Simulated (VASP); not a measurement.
Method: PW91 GGA, VASP's PBE PAW potentials (set 64) (plane waves; VASP 6.6.1).

A VASP calculation is set up with these files.

**INCAR**
```
SYSTEM = As
PREC = Accurate
ENCUT = 520
EDIFF = 1E-7
NELM = 100
ALGO = Normal
LREAL = .FALSE.
LASPH = .TRUE.
ISMEAR = 0
SIGMA = 0.05
GGA = 91
LMAXMIX = 4
LWAVE = .FALSE.
LCHARG = .FALSE.
LORBIT = 11
ICHARG = 11
```

KPOINTS:
```
k-points along high-symmetry lines
12
Line-mode
Reciprocal
  0.000000   0.000000   0.000000 ! GAMMA
  0.500000   0.500000   0.500000 ! T

  0.500000   0.500000   0.500000 ! T
  0.769824   0.230176   0.500000 ! H_2

  0.500000  -0.230176   0.230176 ! H_0
  0.500000   0.000000   0.000000 ! L

  0.500000   0.000000   0.000000 ! L
  0.000000   0.000000   0.000000 ! GAMMA

  0.000000   0.000000   0.000000 ! GAMMA
  0.365088  -0.365088  -0.000000 ! S_0

  0.634912  -0.000000   0.365088 ! S_2
  0.500000  -0.000000   0.500000 ! F

  0.500000  -0.000000   0.500000 ! F
  0.000000   0.000000   0.000000 ! GAMMA
```

### POSCAR
```
As
1
    3.7345884868    -1.9118840426    -0.0025287732
    3.7345884868     1.9118840426    -0.0025287732
    2.7579615043     0.0000000000     3.1616616883
As
2
Direct
  0.2270249098   0.2270249098   0.2270249098
  0.7729750902   0.7729750902   0.7729750902
```

POTCAR, in this order: As (PBE.64 set). Program: vasp_std. Read from the step before: CHGCAR.

The run wrote:

**OUTCAR**
```
 ion  position               nearest neighbor table
   1  0.227  0.227  0.227-   2 2.56   2 2.56   2 2.56
   2  0.773  0.773  0.773-   1 2.56   1 2.56   1 2.56
  LATTYP: Found a trigonal (rhomboedric) cell.
 ALAT       =     4.1955283520
 COS(alpha) =     0.5846829239
 Subroutine PRICEL returns:
 Original cell was already a primitive cell.
 Subroutine GETGRP returns: Found 12 space group operations
The static configuration has the point symmetry D_3d.
The dynamic configuration has the point symmetry D_3d.
 Subroutine INISYM returns: Found 12 space group operations
   k-points           NKPTS =     84   k-points in BZ     NKDIM =     84   number of bands    NBANDS=      9
   number of dos      NEDOS =    301   number of ions     NIONS =      2
   total plane-waves  NPLWV =  32768
   dimension x,y,z NGX =    32 NGY =   32 NGZ =   32
   dimension x,y,z NGXF=    64 NGYF=   64 NGZF=   64
   ions per type =               2
   PREC   = accura    normal or accurate (medium, high low for compatibility)
   ISTART =      0    job   : 0-new  1-cont  2-samecut
   ICHARG =     11    charge: 1-file 2-atom 10-const
   ISPIN  =      1    spin polarized calculation?
   LNONCOLLINEAR =      F non collinear calculations
   LSORBIT =      F    spin-orbit coupling
   INIWAV =      1    electr: 0-lowe 1-rand  2-diag
   ENCUT  =  520.0 eV  38.22 Ry    6.18 a.u.   7.80  7.80  7.80*2*pi/ulx,y,z
   NELM   =    100;   NELMIN=  2; NELMDL= -5     # of ELM steps
   EDIFF  = 0.1E-06   stopping-criterion for ELM
   LREAL  =      F    real-space projection
   NLSPLINE    = F    spline interpolate recip. space projectors
   LMAXMIX     =    4 max onsite mixed and CHGCAR
   VOSKOWN=      0    Vosko Wilk Nusair interpolation
   EDIFFG = 0.1E-05   stopping-criterion for IOM
   NSW    =      0    number of steps for IOM
   NBLOCK =      1;   KBLOCK =      1    inner block; outer block
   IBRION =     -1    ionic relax: 0-MD 1-quasi-New 2-CG
   NFREE  =      0    steps in history (QN), initial steepest desc. (CG)
   ISIF   =      2    stress and relaxation
   ISYM   =      2    0-nonsym 1-usesym 2-fastsym
   TEIN   =    0.0    initial temperature
...
```

**OSZICAR**
```
       N       E                     dE             d eps       ncg     rms          rms(c)
DAV:   1     0.338398509468E+02    0.33840E+02   -0.42326E+03  1512   0.904E+02
DAV:   2    -0.607647477845E+01   -0.39916E+02   -0.38443E+02  2450   0.120E+02
DAV:   3    -0.729988970400E+01   -0.12234E+01   -0.12139E+01  1770   0.258E+01
DAV:   4    -0.730614114411E+01   -0.62514E-02   -0.62485E-02  1963   0.195E+00
DAV:   5    -0.730615990069E+01   -0.18757E-04   -0.18755E-04  1743   0.924E-02
DAV:   6    -0.730616002246E+01   -0.12177E-06   -0.12185E-06  1895   0.635E-03
DAV:   7    -0.730616002341E+01   -0.95321E-09   -0.10078E-08  1721   0.465E-04
   1 F= -.73061600E+01 E0= -.73058597E+01  d E =-.600593E-03
```

**OUTCAR**
```
 val. band max:        4.7188777765   @ k =   0.5981   0.4019   0.5000

 cond. band min:       4.7621313287   @ k =   0.4545   0.0000   0.0000



 k-point     1 :       0.0000    0.0000    0.0000
  band No.  band energies     occupation
      1      -9.7088      2.00000
      2      -1.1623      2.00000
      3       2.5171      2.00000
      4       2.9895      2.00000
      5       2.9895      2.00000
      6       6.5851      0.00000
      7       7.7261      0.00000
      8       7.7261      0.00000
      9      11.7705      0.00000

 k-point     2 :       0.0455    0.0455    0.0455
  band No.  band energies     occupation
      1      -9.6916      2.00000
      2      -1.2737      2.00000
      3       2.6016      2.00000
      4       2.9925      2.00000
      5       2.9925      2.00000
      6       6.5903      0.00000
      7       7.6723      0.00000
      8       7.6723      0.00000
      9      11.7922      0.00000

 k-point     3 :       0.0909    0.0909    0.0909
  band No.  band energies     occupation
      1      -9.6403      2.00000
      2      -1.5736      2.00000
      3       2.8195      2.00000
      4       3.0017      2.00000
      5       3.0017      2.00000
      6       6.6053      0.00000
      7       7.5209      0.00000
      8       7.5209      0.00000
      9      11.8188      0.00000

 k-point     4 :       0.1364    0.1364    0.1364
  band No.  band energies     occupation
      1      -9.5563      2.00000
      2      -1.9932      2.00000
      3       3.0174      2.00000
      4       3.0174      2.00000
      5       3.0993      2.00000
      6       6.6283      0.00000
      7       7.2963      0.00000
      8       7.2963      0.00000
      9      11.5325      0.00000

 k-point     5 :       0.1818    0.1818    0.1818
  band No.  band energies     occupation
      1      -9.4417      2.00000
      2      -2.4730      2.00000
      3       3.0401      2.00000
      4       3.0401      2.00000
...
```

The density is held fixed in this step, so its total energy and stress have no physical meaning.

The crystal is As in the a7 structure. It was relaxed first. It comes out metallic, with no gap: the lines "val. band max" and "cond. band min" in the log don't mark the edges of a real gap here.
